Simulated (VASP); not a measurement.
# Li6P4O13 in VASP: electric field gradients with PBE

Aim: the electric field gradients of Li6P4O13 with PBE.

Program: VASP 6.6.1. These are calculated values, not measurements. Logs are shortened: lines on timing, memory, paths and dates and some standing lists are left out, and cuts for length are marked.

### Step 1. The cell of the first run

The cell holds a disordered packing, 46 atoms: a = 8.377 Å, b = 7.833 Å, c = 8.533 Å, α = 86.76°, β = 91.92°, γ = 90.16°.

### Step 2. Electric field gradients, PBE

File INCAR:

```
PREC = Accurate
ENCUT = 520
EDIFF = 1E-8
ISMEAR = 0
SIGMA = 0.01
LREAL = Auto
LASPH = T
NELM = 100
ALGO = Normal
ISIF = 2
LWAVE = F
LCHARG = F
GGA = PE
LEFG = T
ISYM = 0
NBANDS = 145
```

File KPOINTS:

```
regular mesh
0
Gamma
  2 2 2
```

File POSCAR:

```
Li6P4O13
1.0
    8.3759707400     -0.0092499400     -0.1416246800
   -0.0092499400      7.8291587700      0.2305554400
   -0.1416246800      0.2305554400      8.5291476400
P Li O
8 12 26
Direct
    0.7851387500      0.2021326700      0.1945823000
    0.0893629000      0.3776416600      0.8434725600
    0.7674711600      0.7187814100      0.4115432700
    0.7503242100      0.9915944300      0.6703699100
    0.0921499300      0.7205699100      0.2553455400
    0.4229501200      1.0007178500      0.8188767300
    0.4485738800      0.2273875000      0.3345142400
    0.7640887600      0.5141335700      0.9441264700
    0.4260084100      0.8079717900      0.3593053400
    0.2337825900      0.7371108400      0.9271035200
    0.0795777800      0.0683523500      0.7796230900
    0.4282664600      0.3687545200     -0.0467317700
    0.9134662700      0.3285970600      0.5033710600
    0.6253194100      0.8454197600      0.0948752100
    0.2351904400      0.9428564500      0.5150994300
    0.3106426800      0.3459685500      0.6368533500
    0.2614041400      0.0478333900      0.1013468200
    0.6319789200      0.3909778400      0.6192045000
    0.1206495900      0.3196086600      0.1838925100
    0.9020030300      0.8919098300      1.0035823000
    0.7721285200      0.3825325300      0.0945744800
    0.3639872400      0.2748110400      0.1744396600
    0.9263642000      0.4863962100      0.8531078900
    0.6398509500      0.2184165400      0.3078385400
    0.8907438700      0.9376844400      0.7777749400
    0.0906329900      0.2259014400      0.9663837500
    0.6200673500      0.7307538700      0.3037528900
    0.2096105200      0.7609828900      0.3890614100
    0.5826812100      0.9262452800      0.7417363900
    0.4229287700      0.1943363000      0.8011179100
    0.7464021800      0.1781712800      0.6198090800
    0.2736191700      0.9247582200      0.7346763600
    0.0864120800      0.3064247100      0.6772530400
    0.7680072900      0.6906801100      1.0030536100
    0.9166878000      0.7824282800      0.3139935300
    0.7517019000      0.8804855500      0.5197112500
    0.7595568000      0.0548616700      0.0906638700
    0.9358671900      0.2085962100      0.2971329600
    0.2292748300      0.5021771400      0.8640097400
    0.1153177700      0.8415743800      0.1060820000
    0.4349508800      0.3560867800      0.4609275800
    0.0824922100      0.5363892800      0.2199378900
    0.3955527300      0.0460165300      0.3889694600
    0.4255415300      0.9223325000     -0.0113239200
    0.7947229900      0.5528043300      0.5061690200
    0.6224146100      0.4689944600      0.8406012800
```

Potentials or basis: VASP PAW PBE potentials, release 64 (P, Li_sv, O).

On the command line:

```console
> cat potpaw_PBE.64/P/POTCAR potpaw_PBE.64/Li_sv/POTCAR potpaw_PBE.64/O/POTCAR > POTCAR
> mpirun -np 1 vasp_std > vasp.out
```

OUTCAR:

```text
PREC = Accurate
   ENCUT = 520
   EDIFF = 1E-8
   ISMEAR = 0
   LREAL = Auto
   LASPH = T
   NELM = 100
   ISIF = 2
   GGA = PE
   ISYM = 0

 ion  position               nearest neighbor table
   1  0.785  0.202  0.195-  37 1.50  38 1.51  24 1.59  21 1.61
   2  0.089  0.378  0.843-  39 1.53  26 1.54  33 1.55  23 1.62  11 2.51  16 2.62
   3  0.767  0.719  0.412-  45 1.50  27 1.51  35 1.59  36 1.62
   4  0.750  0.992  0.670-  31 1.50  25 1.51  36 1.59  29 1.62
   5  0.092  0.721  0.255-  42 1.49  28 1.53  40 1.56  35 1.65
   6  0.423  0.001  0.819-  30 1.52  44 1.54  32 1.56  29 1.63  10 2.74
   7  0.449  0.227  0.335-  41 1.52  43 1.54  22 1.54  24 1.63
   8  0.764  0.514  0.944-  34 1.50  46 1.51  21 1.60  23 1.61
   9  0.426  0.808  0.359-  27 1.82  28 1.87  43 1.91  15 2.40
  10  0.234  0.737  0.927-  39 1.95  40 2.06  32 2.17  44 2.23   6 2.74
  11  0.080  0.068  0.780-  25 1.88  33 2.02  32 2.04  26 2.07   2 2.51
  12  0.428  0.369  0.953-  30 1.94  46 2.05  39 2.07  22 2.07
  13  0.913  0.329  0.503-  45 2.02  33 2.04  38 2.06  31 2.07
  14  0.625  0.845  0.095-  34 1.92  27 1.95  44 1.96  37 1.99  20 2.49
  15  0.235  0.943  0.515-  28 1.84  32 1.89  43 1.90   9 2.40
  16  0.311  0.346  0.637-  41 1.85  33 1.94  30 2.00   2 2.62
  17  0.261  0.048  0.101-  44 2.00  40 2.02  22 2.09  26 2.24  19 2.58
  18  0.632  0.391  0.619-  31 1.92  46 2.02  45 2.08  41 2.12
  19  0.121  0.320  0.184-  42 1.77  38 2.02  26 2.04  22 2.07  17 2.58
[... 13 lines left out ...]
  33  0.086  0.306  0.677-   2 1.55  16 1.94  11 2.02  13 2.04
  34  0.768  0.691  0.003-   8 1.50  14 1.92  20 1.93
  35  0.917  0.782  0.314-   3 1.59   5 1.65
  36  0.752  0.880  0.520-   4 1.59   3 1.62
  37  0.760  0.055  0.091-   1 1.50  20 1.94  14 1.99
  38  0.936  0.209  0.297-   1 1.51  19 2.02  13 2.06
  39  0.229  0.502  0.864-   2 1.53  10 1.95  12 2.07
  40  0.115  0.842  0.106-   5 1.56  20 1.99  17 2.02  10 2.06
  41  0.435  0.356  0.461-   7 1.52  16 1.85  18 2.12
  42  0.082  0.536  0.220-   5 1.49  19 1.77
  43  0.396  0.046  0.389-   7 1.54  15 1.90   9 1.91
  44  0.426  0.922  0.989-   6 1.54  14 1.96  17 2.00  10 2.23
  45  0.795  0.553  0.506-   3 1.50  13 2.02  18 2.08
  46  0.622  0.469  0.841-   8 1.51  18 2.02  12 2.05

IMPORTANT INFORMATION: All symmetrisations will be switched off!
NOSYMM: (Re-)initialisation of all symmetry stuff for point group C_1.

----------------------------------------------------------------------------------------

                                     Primitive cell

  volume of cell :     558.7119

  direct lattice vectors                    reciprocal lattice vectors
     8.375970740 -0.009249940 -0.141624680     0.119422730  0.000082765  0.001980752
    -0.009249940  7.829158770  0.230555440     0.000082765  0.127829457 -0.003454044
    -0.141624680  0.230555440  8.529147640     0.001980752 -0.003454044  0.117371268

  length of vectors
     8.377173088  7.832558229  8.533438511     0.119439184  0.127876141  0.117438785

  position of ions in fractional coordinates (direct lattice)
     0.785138750  0.202132670  0.194582300
     0.089362900  0.377641660  0.843472560
     0.767471160  0.718781410  0.411543270
     0.750324210  0.991594430  0.670369910
     0.092149930  0.720569910  0.255345540
     0.422950120  0.000717850  0.818876730
[... 38 lines left out ...]
     0.794722990  0.552804330  0.506169020
     0.622414610  0.468994460  0.840601280

  ion indices of the primitive-cell ions
   primitive index   ion index
                 1           1
                 2           2
                 3           3
                 4           4
                 5           5
                 6           6
[... 38 lines left out ...]
                45          45
                46          46

----------------------------------------------------------------------------------------

 KPOINTS: regular mesh

Automatic generation of k-mesh.
 Grid dimensions read from file:
 generate k-points for:    2    2    2

 Generating k-lattice:

  Cartesian coordinates                     Fractional coordinates (reciprocal lattice)
[... 49 lines left out ...]
   ISIF   =      2    stress and relaxation
   ISYM   =      0    0-nonsym 1-usesym 2-fastsym
   POTIM  = 0.5000    time-step for ionic-motion
   TEBEG  =    0.0;   TEEND  =   0.0 temperature during run
   PSTRESS=    0.0 pullay stress
   NELECT =     232.0000    total number of electrons
   NUPDOWN=      -1.0000    fix difference up-down
   EMIN   =  10.00;   EMAX   =-10.00  energy-range for DOS
   EFERMI =   0.00;   METHOD = LEGACY
   ISMEAR =     0;   SIGMA  =   0.01  broadening in eV -4-tet -1-fermi 0-gaus
   EFERMI_NEDOS =   21; number of points for ismear=-14 and -15
   IALGO  =     38    algorithm
   IMIX   =      4    mixing-type and parameters
     AMIX     =   0.40;   BMIX     =  1.00
     AMIX_MAG =   1.60;   BMIX_MAG =  1.00
  volume/ion in A,a.u.               =      12.15        81.96
  Fermi-wavevector in a.u.,A,eV,Ry     =   1.221354  2.308024 20.295884  1.491705
  Thomas-Fermi vector in A             =   2.356539
   LORBIT       =      0    0 simple, 1 ext, 2 COOP (PROOUT), +10 PAW based schemes
   GGA     = PE    functional components
   LHFCALC =     F    Hartree Fock is set to
   AEXX    =    0.0000 exact exchange contribution
   IVDW    =     0    specifies the selected vdW correction
   LEPSILON=     F    determine dielectric tensor
   LRPA    =     F    only Hartree local field effects (RPA)
 non-spin polarized calculation
 Gauss-broadening in eV      SIGMA  =   0.01
  energy-cutoff  :      520.00
  volume of cell :      558.71
 maximum number of plane-waves:     15068
 NGX is ok and might be reduce to    64
   NGX = 31   NGY = 29   NGZ = 31

 number of electron     231.9999993 magnetization

 Free energy of the ion-electron system (eV)
  ---------------------------------------------------
  ext. energy  EPLUGINS =         0.00000000
  ---------------------------------------------------
  free energy    TOTEN  =      -299.65832555 eV

  energy without entropy =     -299.65832555  energy(sigma->0) =     -299.65832555

 E-fermi :   0.7032     XC(G=0):  -8.6987

 val. band max:        0.5974550500   @ k =  -0.0000  -0.0000   0.5000
 cond. band min:       5.5901054337   @ k =   0.0000   0.0000   0.0000
 fundamental gap:      4.9926503836
 Fermi energy:         0.7032475469

 k-point     1 :       0.0000    0.0000    0.0000
  band No.  band energies     occupation
      1     -42.7743      2.00000
      2     -42.7559      2.00000
      3     -42.5524      2.00000
      4     -42.4774      2.00000
      5     -42.4205      2.00000
      6     -42.2814      2.00000
[... 1037 lines left out ...]
    127       8.5871      0.00000
    128       8.6285      0.00000
 [bands above 128 left out]

------------------------ aborting loop because EDIFF is reached ----------------------------------------

  FORCE on cell =-STRESS in cart. coord.  units (eV):
  Direction    XX          YY          ZZ          XY          YZ          ZX
  --------------------------------------------------------------------------------------
  -------------------------------------------------------------------------------------
  Total       -2.2371015     -2.7973585     -2.0239120      0.0259623      0.2605494     -0.1539585
  in kB       -6.4151733     -8.0217812     -5.8038252      0.0744501      0.7471584     -0.4414956
  external PRESSURE =      -6.7469266 kB  Pullay stress =       0.0000000 kB

 VOLUME and BASIS-vectors are now :
 -----------------------------------------------------------------------------
  energy-cutoff  :      520.00
  volume of cell :      558.71
      direct lattice vectors                 reciprocal lattice vectors
     8.375970740 -0.009249940 -0.141624680     0.119422730  0.000082765  0.001980752
    -0.009249940  7.829158770  0.230555440     0.000082765  0.127829457 -0.003454044
    -0.141624680  0.230555440  8.529147640     0.001980752 -0.003454044  0.117371268

 POSITION                                       TOTAL-FORCE (eV/Angst)
 -----------------------------------------------------------------------------------
      6.54687      1.62013      1.59503        -0.027379      0.048108      0.028471
      0.62555      3.15026      7.26851        -0.032257      0.050243     -0.019175
      6.36338      5.71524      3.56714        -0.011627      0.065135      0.001198
      6.18058      7.91097      5.84004         0.009875     -0.017792     -0.051890
      0.72902      5.69948      2.33096        -0.011791      0.007262     -0.005290
      3.42664      0.19050      6.92459         0.022603     -0.031647      0.020459
[... 38 lines left out ...]
      6.57978      4.43734      4.33209         0.000269      0.042688     -0.032649
      5.08994      3.85988      7.18959         0.047732      0.006307      0.027941
 -----------------------------------------------------------------------------------
    total drift:                               -0.013000      0.003931     -0.005492

  FREE ENERGIE OF THE ION-ELECTRON SYSTEM (eV)
  ---------------------------------------------------
  free  energy   TOTEN  =      -299.6583255458 eV

  energy  without entropy=     -299.6583255458  energy(sigma->0) =     -299.65832555

 Electric field gradients (V/A^2)
---------------------------------------------------------------------
 ion       V_xx      V_yy      V_zz      V_xy      V_xz      V_yz
---------------------------------------------------------------------
   1      -8.933     9.293    -0.359   -15.487   -47.669   -49.489
   2      29.311    -8.886   -20.425   -42.043    -7.157     6.111
   3      -9.269     2.011     7.259    15.298   -42.138    49.464
   4       7.433   -32.544    25.111    24.302   -39.146    34.890
   5      55.426   -43.907   -11.519   -28.317   -34.460    -5.199
   6      32.859   -30.290    -2.568   -23.286   -27.850    23.649
[... 38 lines left out ...]
  45     -43.070    58.821   -15.751   -17.102    -2.877   -54.992
  46      44.266   -52.559     8.293    26.207    49.949    17.091
---------------------------------------------------------------------

 Electric field gradients after diagonalization (V/A^2)
 (convention: |V_zz| > |V_xx| > |V_yy|)
----------------------------------------------------------------------
 ion       V_xx      V_yy      V_zz     asymmetry (V_yy - V_xx)/ V_zz
----------------------------------------------------------------------
   1      62.342    14.977   -77.318       0.613
   2     -36.074   -21.433    57.507       0.255
   3      61.404    10.528   -71.932       0.707
   4      58.463    11.380   -69.843       0.674
   5     -56.658   -18.308    74.966       0.512
   6     -44.584   -14.968    59.551       0.497
[... 38 lines left out ...]
  45     -55.205   -34.210    89.415       0.235
  46     -59.629   -26.775    86.404       0.380
----------------------------------------------------------------------

           NMR quadrupolar parameters

 Cq : quadrupolar parameter    Cq=e*Q*V_zz/h
 eta: asymmetry parameters     (V_yy - V_xx)/ V_zz
 Q  : nuclear electric quadrupole moment in mb (millibarn)
----------------------------------------------------------------------
 ion       Cq(MHz)       eta       Q (mb)
----------------------------------------------------------------------
   1      -0.187       0.613       1.000
   2       0.139       0.255       1.000
   3      -0.174       0.707       1.000
   4      -0.169       0.674       1.000
   5       0.181       0.512       1.000
   6       0.144       0.497       1.000
[... 38 lines left out ...]
  45       0.216       0.235       1.000
  46       0.209       0.380       1.000
----------------------------------------------------------------------
```

It took 18 min on 1 thread of Intel Xeon Platinum 8375C at 2.90GHz (Ice Lake), shared host; peak memory 0.76 GiB.

What came out:

- Free energy: -299.6583 eV
- Largest force: 0.101 eV/Å
- Band gap on the k mesh: 4.99 eV
- Largest electric field gradient by atom: P -77.3, +57.5, -71.9, -69.8, +75.0, +59.6, +69.1, -78.6; Li +2.6, +1.6, +0.8, -1.0, +1.1, -1.6, +1.3, +1.4, +1.2 (each value once); O +152.0, +85.9, +146.6, +148.2, +91.9, +87.2, +87.5, +144.6, +85.1, +90.7, +86.1, +89.6, +91.2, +142.4, +155.1, +89.3, +92.2, +86.6, +91.3, +77.8, +84.8, +86.3, +89.4, +86.4 (each value once) V/Å²

Forces on the atoms (eV/Å):
```
P   -0.027  0.048  0.028
P   -0.032  0.050 -0.019
P   -0.012  0.065  0.001
P    0.010 -0.018 -0.052
P   -0.012  0.007 -0.005
P    0.023 -0.032  0.020
P    0.051  0.016  0.011
P    0.019  0.009  0.034
Li  -0.011  0.003 -0.006
Li   0.000  0.007 -0.009
Li   0.005 -0.008  0.014
Li  -0.007  0.005 -0.004
Li   0.009  0.003  0.005
Li  -0.001  0.003  0.000
Li  -0.013  0.002  0.005
Li   0.011  0.009  0.014
Li   0.000 -0.001  0.005
Li  -0.006  0.010  0.001
Li   0.002 -0.010  0.001
Li   0.008 -0.002 -0.008
O    0.005 -0.038 -0.054
O    0.037 -0.015  0.044
O    0.001 -0.067  0.075
O   -0.039  0.005 -0.076
O   -0.063  0.006 -0.045
O   -0.009  0.034 -0.014
O    0.073  0.007  0.037
O   -0.051 -0.009 -0.048
O   -0.008  0.086 -0.006
O    0.001 -0.054 -0.003
O   -0.016 -0.066  0.017
O    0.050  0.011  0.011
O   -0.015  0.012  0.038
O   -0.001 -0.074 -0.031
O    0.023 -0.076  0.027
O    0.006 -0.049  0.044
O    0.008  0.049  0.046
O   -0.043 -0.003 -0.036
O   -0.041 -0.033 -0.006
O   -0.017 -0.038  0.055
O    0.032 -0.053 -0.043
O   -0.015  0.086  0.019
O    0.005  0.047 -0.025
O    0.011  0.016 -0.057
O    0.000  0.043 -0.033
O    0.048  0.006  0.028
```

Electric field gradients, principal values (V/Å²):
```csv
atom,least,middle,greatest (by size)
1 P,14.977,62.342,-77.318
2 P,-21.433,-36.074,57.507
3 P,10.528,61.404,-71.932
4 P,11.380,58.463,-69.843
5 P,-18.308,-56.658,74.966
6 P,-14.968,-44.584,59.551
7 P,-23.241,-45.848,69.089
8 P,10.162,68.404,-78.567
9 Li,-1.026,-1.577,2.603
10 Li,-0.177,-1.393,1.571
11 Li,-0.153,-0.696,0.849
12 Li,0.151,0.841,-0.992
13 Li,-0.156,-0.678,0.834
14 Li,-0.027,-1.031,1.057
15 Li,-1.079,-1.538,2.617
16 Li,-0.623,-0.977,1.600
17 Li,0.023,1.552,-1.575
18 Li,-0.385,-0.890,1.276
19 Li,-0.371,-1.009,1.379
20 Li,-0.441,-0.729,1.170
21 O,-66.118,-85.885,152.004
22 O,-30.013,-55.884,85.897
23 O,-54.458,-92.185,146.644
24 O,-63.885,-84.265,148.150
25 O,-33.513,-58.367,91.880
26 O,-33.607,-53.593,87.200
27 O,-37.242,-54.635,91.877
28 O,-31.992,-55.463,87.455
29 O,-53.123,-91.480,144.603
30 O,-34.994,-50.091,85.085
31 O,-32.550,-58.112,90.662
32 O,-36.008,-50.077,86.085
33 O,-40.787,-48.810,89.597
34 O,-38.165,-52.986,91.151
35 O,-52.227,-90.179,142.406
36 O,-71.197,-83.880,155.077
37 O,-40.819,-48.472,89.291
38 O,-35.168,-57.003,92.171
39 O,-35.228,-51.348,86.576
40 O,-41.059,-50.243,91.302
41 O,-36.665,-55.236,91.901
42 O,-31.203,-46.601,77.804
43 O,-33.639,-51.201,84.840
44 O,-34.666,-51.664,86.330
45 O,-34.210,-55.205,89.415
46 O,-26.775,-59.629,86.404
```

Caveat: the cutoff is under 1.25 times the usual one of these potentials, so pressure, stress and relaxed cells hold a basis-set (Pulay) error; without QUAD_EFG the Cq values of the log hold for a quadrupole moment of 1 mb, not for the nuclei.
